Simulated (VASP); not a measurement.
Calculation: PBE GGA, VASP's PBE PAW potentials (set 64) (plane waves; VASP).

The input files of a VASP run:

**INCAR**
```
# general
SYSTEM =HgS
PREC   =Accurate
ENCUT  =350
LREAL  =.False.
LASPH  =.True.
ICHARG =11

# electronic loop
EDIFF  =1E-6
NELM   =100
ALGO   =Normal
LMAXMIX=6

# smearing
ISMEAR =0
SIGMA  =0.05

# functional
GGA    =PE

# output
LWAVE  =.False.
LCHARG =.False.
```

### KPOINTS
```
k-points along high-symmetry lines
15
Line-mode
Reciprocal
  0.000000   0.000000   0.000000 ! GAMMA
 -0.500000  -0.500000   0.000000 ! X

 -0.500000  -0.500000   0.000000 ! X
 -0.375000  -0.375000   0.250000 ! U

 -0.375000   0.000000   0.375000 ! K
  0.000000   0.000000   0.000000 ! GAMMA

  0.000000   0.000000   0.000000 ! GAMMA
  0.000000   0.000000   0.500000 ! L

  0.000000   0.000000   0.500000 ! L
 -0.500000  -0.250000   0.250000 ! W

 -0.500000  -0.250000   0.250000 ! W
 -0.500000  -0.500000   0.000000 ! X
```

File POSCAR:
```
HgS
1
    0.0000000000     2.9944608665     2.9944608665
    2.9944608665     0.0000000000     2.9944608665
    2.9944608665     2.9944608665     0.0000000000
Hg S
1 1
Direct
  0.0000000000   0.0000000000   0.0000000000
  0.2500000000   0.2500000000   0.2500000000
```

POTCAR, in this order: Hg S (PBE.64 set). Program: vasp_std. Read from the step before: CHGCAR.

Output

OSZICAR:
```
       N       E                     dE             d eps       ncg     rms          rms(c)
DAV:   1     0.872168089561E+02    0.87217E+02   -0.72262E+03  2489   0.899E+02
DAV:   2    -0.451979671076E+00   -0.87669E+02   -0.83469E+02  2760   0.249E+02
DAV:   3    -0.380050316677E+01   -0.33485E+01   -0.33268E+01  2735   0.492E+01
DAV:   4    -0.382466219199E+01   -0.24159E-01   -0.24152E-01  2730   0.424E+00
DAV:   5    -0.382500564896E+01   -0.34346E-03   -0.34345E-03  2750   0.487E-01
DAV:   6    -0.382501258874E+01   -0.69398E-05   -0.69396E-05  2790   0.656E-02
DAV:   7    -0.382501274868E+01   -0.15994E-06   -0.16007E-06  2670   0.969E-03
   1 F= -.38250127E+01 E0= -.38233777E+01  d E =-.327016E-02
```

OUTCAR:
```
 val. band max:        1.4476321538   @ k =   0.0000   0.0000   0.0000

 cond. band min:       1.5820207359   @ k =   0.0000   0.0000   0.0357



 k-point     1 :       0.0000    0.0000    0.0000
  band No.  band energies     occupation
      1     -11.3296      2.00000
      2      -5.2384      2.00000
      3      -5.2384      2.00000
      4      -5.2384      2.00000
      5      -4.4635      2.00000
      6      -4.4635      2.00000
      7       0.9079      2.00000
      8       1.4476      1.50262
      9       1.4476      1.50262
     10       1.4476      1.50261
     11       7.5695      0.00000
     12       7.5695      0.00000
     13       7.5695      0.00000

 k-point     2 :      -0.0357   -0.0357    0.0000
  band No.  band energies     occupation
      1     -11.3222      2.00000
      2      -5.2387      2.00000
      3      -5.2331      2.00000
      4      -5.2331      2.00000
      5      -4.4657      2.00000
      6      -4.4620      2.00000
      7       0.7228      2.00000
      8       1.4174      1.87478
      9       1.4174      1.87478
     10       1.6409      0.00000
     11       7.4776      0.00000
     12       7.6053      0.00000
     13       7.6053      0.00000

 k-point     3 :      -0.0714   -0.0714    0.0000
  band No.  band energies     occupation
      1     -11.3003      2.00000
      2      -5.2392      2.00000
      3      -5.2175      2.00000
      4      -5.2175      2.00000
      5      -4.4726      2.00000
      6      -4.4573      2.00000
      7       0.4036      2.00000
      8       1.3295      1.99994
      9       1.3295      1.99994
     10       1.9826      0.00000
     11       7.2387      0.00000
     12       7.7106      0.00000
     13       7.7106      0.00000

 k-point     4 :      -0.1071   -0.1071    0.0000
  band No.  band energies     occupation
      1     -11.2648      2.00000
      2      -5.2388      2.00000
      3      -5.1917      2.00000
      4      -5.1917      2.00000
...
```

The density is held fixed in this step, so its total energy and stress have no physical meaning. Unless said otherwise, spin-orbit coupling is left out, though it shifts the bands of the heavy elements here.

The compound is HgS in the zinc blende structure, metacinnabar; cinnabar is the stable form. It was relaxed first, which changed the volume by +7 %.
